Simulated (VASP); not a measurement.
# AlGaO3 (R32) in VASP: notebook

The runs below take AlGaO3 through band structure, with PBEsol, PBE.

Everything below comes from runs of VASP 6.6.1. Logs are shortened: lines on timing, memory, paths and dates and some standing lists are left out, and cuts for length are marked.

## Step 1: The crystal as given

It takes space group R32 (No. 155, trigonal). Conventional cell: a = 4.892 Å, b = 4.892 Å, c = 13.224 Å, α = 90.00°, β = 90.00°, γ = 120.00°. Around Ga (site symmetry 3) lie 6 O at 1.92 to 2.08 Å. Al (site symmetry 3) has 6 O at 1.87 to 1.98 Å as nearest neighbours. O (site symmetry 2) is surrounded by 2 Al at 1.87 Å and 2 Ga at 2.08 Å. Around O (site symmetry 2) lie 2 Ga at 1.92 Å and 2 Al at 1.98 Å.

The cell comes from a database or a generator and needn't be the stable form of this composition.

## Step 2: Band structure, PBEsol, non-collinear spin, zero start, spin-orbit coupling

Input file INCAR:

```
ALGO = Fast
EDIFF = 1E-6
ENCUT = 520
GGA = PS
GGA_COMPAT = F
ISIF = 2
ISMEAR = 0
KPAR = 8
LASPH = T
LCHARG = F
LNONCOLLINEAR = T
LORBIT = 11
LREAL = F
LSORBIT = T
LWAVE = F
MAGMOM = 0 0 0 0 0 0 0 0 0 0 0 0 0 0 0 0 0 0 0 0 0 0 0 0 0 0 0 0 0 0
NELM = 60
PREC = Accurate
SIGMA = 0.02
```

Input file KPOINTS:

```
k-points
0
Gamma
  6 6 6
```

Input file POSCAR:

```
AlGaO3                                  
1.0
   -2.4459645890      4.2365349406     -0.0000000000
   -4.8919291781     -0.0000000000     -0.0000000000
   -2.4459645890      1.4121783135      4.4080566543
  Ga              Al              O             
     2     2     6
Direct
     0.3547323958265284    0.3547323958265284    0.9358028125204214
     0.1452676041734715    0.1452676041734715    0.5641971874795786
     0.8531862054834387    0.8531862054834387    0.4404413835496913
     0.6468137945165613    0.6468137945165613    0.0595586164503088
     0.2500000000000000    0.5662933483436297    0.2500000000000000
     0.4564855048025824    0.0435144951974178    0.7500000000000000
     0.5662933483436301    0.9337066516563702    0.2500000000000000
     0.9337066516563699    0.2500000000000003    0.2500000000000000
     0.0435144951974176    0.7500000000000003    0.7500000000000000
     0.7500000000000000    0.4564855048025820    0.7500000000000000
```

Input file KPOINTS_OPT:

```
path GLB1,BZGX,QFP1Z,LP
20
line-mode
reciprocal
 0.0000000000  0.0000000000  0.0000000000  G
 0.0000000000 -0.5000000000  0.0000000000  L

 0.0000000000 -0.5000000000  0.0000000000  L
 0.4675393908 -0.2662303046  0.2337696954  B1

 0.2662303046 -0.2662303046  0.5000000000  B
 0.0000000000  0.0000000000  0.5000000000  Z

 0.0000000000  0.0000000000  0.5000000000  Z
 0.0000000000  0.0000000000  0.0000000000  G

 0.0000000000  0.0000000000  0.0000000000  G
 0.3668848477 -0.3668848477  0.0000000000  X

 0.3668848477 -0.2662303046  0.3668848477  Q
 0.5000000000  0.0000000000  0.5000000000  F

 0.5000000000  0.0000000000  0.5000000000  F
 0.3993454569  0.0000000000  0.6331151523  P1

 0.3993454569  0.0000000000  0.6331151523  P1
 0.0000000000  0.0000000000  0.5000000000  Z

 0.0000000000 -0.5000000000  0.0000000000  L
 0.0000000000 -0.3993454569  0.3668848477  P
```

Potentials or basis: VASP PAW PBE potentials, release 64 (Ga_d, Al, O).

Command:

```console
$ cat potpaw_PBE.64/Ga_d/POTCAR potpaw_PBE.64/Al/POTCAR potpaw_PBE.64/O/POTCAR > POTCAR
$ mpirun -np 8 vasp_ncl > vasp.out
```

OUTCAR:

```text
EDIFF = 1E-6
   ENCUT = 520
   GGA = PS
   ISIF = 2
   ISMEAR = 0
   LASPH = T
   LNONCOLLINEAR = T
   LORBIT = 11
   LREAL = F
   LSORBIT = T
   NELM = 60
   PREC = Accurate

 ion  position               nearest neighbor table
   1  0.355  0.355  0.936-   9 1.92  10 1.92   6 1.92   7 2.08   8 2.08   5 2.08   2 2.77   4 2.88
                             4 2.88   4 2.88
   2  0.145  0.145  0.564-   6 1.92  10 1.92   9 1.92   8 2.08   7 2.08   5 2.08   1 2.77   3 2.88
                             3 2.88   3 2.88
   3  0.853  0.853  0.440-   7 1.87   5 1.87   8 1.87   9 1.98   6 1.98  10 1.98   4 2.73   2 2.88
                             2 2.88   2 2.88   4 3.29   4 3.29   4 3.29
   4  0.647  0.647  0.060-   8 1.87   5 1.87   7 1.87   6 1.98   9 1.98  10 1.98   3 2.73   1 2.88
                             1 2.88   1 2.88   3 3.29   3 3.29   3 3.29
   5  0.250  0.566  0.250-   4 1.87   3 1.87   1 2.08   2 2.08
   6  0.456  0.044  0.750-   2 1.92   1 1.92   4 1.98   3 1.98
   7  0.566  0.934  0.250-   3 1.87   4 1.87   1 2.08   2 2.08
   8  0.934  0.250  0.250-   4 1.87   3 1.87   2 2.08   1 2.08
   9  0.044  0.750  0.750-   1 1.92   2 1.92   3 1.98   4 1.98
  10  0.750  0.456  0.750-   1 1.92   2 1.92   4 1.98   3 1.98

  LATTYP: Found a trigonal (rhomboedric) cell.
 ALAT       =     5.2352606262
 COS(alpha) =     0.5634301775

  Lattice vectors:

 A1 = (   0.0000000000,  -2.8243566271,   4.4080566543)
 A2 = (   2.4459645891,   1.4121783135,   4.4080566543)
 A3 = (  -2.4459645890,   1.4121783135,   4.4080566543)

Analysis of symmetry for initial positions (statically):
=====================================================================
 Subroutine PRICEL returns:
 Original cell was already a primitive cell.

 Routine SETGRP: Setting up the symmetry group for a
 trigonal (rhombohedral) supercell.

 Subroutine GETGRP returns: Found  6 space group operations
 (whereof  3 operations were pure point group operations)
 out of a pool of 12 trial point group operations.

The static configuration has the point symmetry C_3 .
 The point group associated with its full space group is D_3 .

Analysis of symmetry for dynamics (positions and initial velocities):
=====================================================================
 Subroutine PRICEL returns:
 Original cell was already a primitive cell.

 Routine SETGRP: Setting up the symmetry group for a
 trigonal (rhombohedral) supercell.

 Subroutine GETGRP returns: Found  6 space group operations
 (whereof  3 operations were pure point group operations)
 out of a pool of 12 trial point group operations.

The dynamic configuration has the point symmetry C_3 .
 The point group associated with its full space group is D_3 .

Analysis of structural, dynamic, and magnetic symmetry:
=====================================================================
 Subroutine PRICEL returns:
 Original cell was already a primitive cell.

 Routine SETGRP: Setting up the symmetry group for a
 trigonal (rhombohedral) supercell.

 Subroutine GETGRP returns: Found  6 space group operations
 (whereof  3 operations were pure point group operations)
 out of a pool of 12 trial point group operations.

The overall configuration has the point symmetry C_3 .
 The point group associated with its full space group is D_3 .

 Subroutine INISYM returns: Found  6 space group operations
 (whereof  3 operations are pure point group operations),
 and found     1 'primitive' translations

----------------------------------------------------------------------------------------

                                     Primitive cell

  volume of cell :      91.3562

  direct lattice vectors                    reciprocal lattice vectors
    -2.445964589  4.236534941  0.000000000     0.000000000  0.236041957 -0.075619113
    -4.891929178  0.000000000  0.000000000    -0.204418331 -0.118020979 -0.075619113
    -2.445964589  1.412178313  4.408056654     0.000000000  0.000000000  0.226857338

  length of vectors
[... 37 lines left out ...]
    total drift:                                0.000006      0.000010     -0.000000

  FREE ENERGIE OF THE ION-ELECTRON SYSTEM (eV)
  ---------------------------------------------------
  free  energy   TOTEN  =       -71.1355406073 eV

  energy  without entropy=      -71.1355406073  energy(sigma->0) =      -71.13554061

 Spin-Orbit-Coupling matrix elements

 Ion:    1  E_soc:     -0.0092077
 l=   1
     0.0000000    -0.0007678    -0.0007945
    -0.0007678     0.0000000    -0.0007678
    -0.0007945    -0.0007678     0.0000000
 l=   2
     0.0000000    -0.0001490     0.0000000    -0.0001490    -0.0006118
    -0.0001490     0.0000000    -0.0004605    -0.0001450    -0.0001490
     0.0000000    -0.0004605     0.0000000    -0.0004605     0.0000000
    -0.0001490    -0.0001450    -0.0004605     0.0000000    -0.0001490
    -0.0006118    -0.0001490     0.0000000    -0.0001490     0.0000000
 l=   3
     0.0000000     0.0000000     0.0000000     0.0000000     0.0000000     0.0000000     0.0000000
     0.0000000     0.0000000     0.0000000     0.0000000     0.0000000     0.0000000     0.0000000
     0.0000000     0.0000000     0.0000000     0.0000000     0.0000000     0.0000000     0.0000000
     0.0000000     0.0000000     0.0000000     0.0000000     0.0000000     0.0000000     0.0000000
[... 169 lines left out ...]
 l=   2
     0.0000000     0.0000000     0.0000000     0.0000000     0.0000000
     0.0000000     0.0000000     0.0000000     0.0000000     0.0000000
     0.0000000     0.0000000     0.0000000     0.0000000     0.0000000
     0.0000000     0.0000000     0.0000000     0.0000000     0.0000000
     0.0000000     0.0000000     0.0000000     0.0000000     0.0000000
 l=   3
     0.0000000     0.0000000     0.0000000     0.0000000     0.0000000     0.0000000     0.0000000
     0.0000000     0.0000000     0.0000000     0.0000000     0.0000000     0.0000000     0.0000000
     0.0000000     0.0000000     0.0000000     0.0000000     0.0000000     0.0000000     0.0000000
     0.0000000     0.0000000     0.0000000     0.0000000     0.0000000     0.0000000     0.0000000
     0.0000000     0.0000000     0.0000000     0.0000000     0.0000000     0.0000000     0.0000000
     0.0000000     0.0000000     0.0000000     0.0000000     0.0000000     0.0000000     0.0000000
     0.0000000     0.0000000     0.0000000     0.0000000     0.0000000     0.0000000     0.0000000

 total charge

# of ion       s       p       d       tot
------------------------------------------
    1        0.675   0.761  10.272  11.708
    2        0.675   0.761  10.272  11.708
    3        0.310   0.390   0.000   0.701
    4        0.310   0.390   0.000   0.701
    5        1.547   3.557   0.000   5.104
    6        1.548   3.557   0.000   5.105
    7        1.547   3.557   0.000   5.104
    8        1.547   3.557   0.000   5.104
    9        1.548   3.557   0.000   5.105
   10        1.548   3.557   0.000   5.105
--------------------------------------------------
tot         11.253  23.645  20.544  55.442

 magnetization (x)

# of ion       s       p       d       tot
------------------------------------------
    1       -0.000  -0.000  -0.000  -0.000
    2        0.000   0.000   0.000   0.000
    3       -0.000  -0.000   0.000  -0.000
    4        0.000   0.000   0.000   0.000
    5        0.000   0.000   0.000   0.000
    6        0.000  -0.000   0.000  -0.000
    7       -0.000  -0.000   0.000  -0.000
    8       -0.000  -0.000   0.000  -0.000
    9        0.000  -0.000   0.000  -0.000
   10       -0.000   0.000   0.000   0.000
--------------------------------------------------
tot          0.000   0.000   0.000   0.000

 magnetization (y)

# of ion       s       p       d       tot
------------------------------------------
    1        0.000   0.000   0.000   0.000
    2       -0.000  -0.000  -0.000  -0.000
    3        0.000   0.000   0.000   0.000
    4       -0.000  -0.000   0.000  -0.000
    5        0.000  -0.000   0.000  -0.000
    6        0.000  -0.000   0.000  -0.000
    7       -0.000  -0.000   0.000  -0.000
    8        0.000   0.000   0.000   0.000
    9       -0.000   0.000   0.000   0.000
   10        0.000   0.000   0.000   0.000
--------------------------------------------------
tot          0.000  -0.000   0.000  -0.000

 magnetization (z)

# of ion       s       p       d       tot
------------------------------------------
    1       -0.000  -0.000  -0.000  -0.000
    2        0.000   0.000   0.000   0.000
    3       -0.000  -0.000   0.000  -0.000
    4        0.000   0.000   0.000   0.000
    5       -0.000   0.000   0.000  -0.000
    6        0.000   0.000   0.000   0.000
    7        0.000   0.000   0.000   0.000
    8       -0.000   0.000   0.000  -0.000
    9        0.000   0.000   0.000   0.000
   10        0.000   0.000   0.000   0.000
--------------------------------------------------
tot         -0.000  -0.000   0.000  -0.000
```

It took 7 min on 8 MPI ranks of Intel Xeon Platinum 8559C (Emerald Rapids), shared host; peak memory 1 GiB.

Results:

| Quantity | Value |
| --- | --- |
| Free energy | -71.1355 eV |
| Pressure | 0.3 GPa |
| Largest force | 0.005 eV/Å |
| Net moment | 0.00 μB per cell |
| Valence electrons inside the program's atomic spheres | Ga 11.71; Al 0.70; O 5.10, 5.11 |

Forces on the atoms (eV/Å):
```
Ga   0.000  0.000  0.005
Ga   0.000  0.000 -0.005
Al   0.000  0.000 -0.001
Al   0.000  0.000  0.001
O   -0.001  0.000  0.000
O   -0.001 -0.002  0.000
O    0.000  0.001  0.000
O    0.000 -0.001  0.000
O   -0.001  0.002  0.000
O    0.002  0.000  0.000
```

Moments on the atoms (μB; x, y, z):
```
Ga  0.00 0.00 0.00
Ga  0.00 0.00 0.00
Al  0.00 0.00 0.00
Al  0.00 0.00 0.00
O   0.00 0.00 0.00
O   0.00 0.00 0.00
O   0.00 0.00 0.00
O   0.00 0.00 0.00
O   0.00 0.00 0.00
O   0.00 0.00 0.00
```

Caveat: the PAW data sets were made with another functional, which shifts forces and pressure a little.

(Part 1 of 2 ends here.)
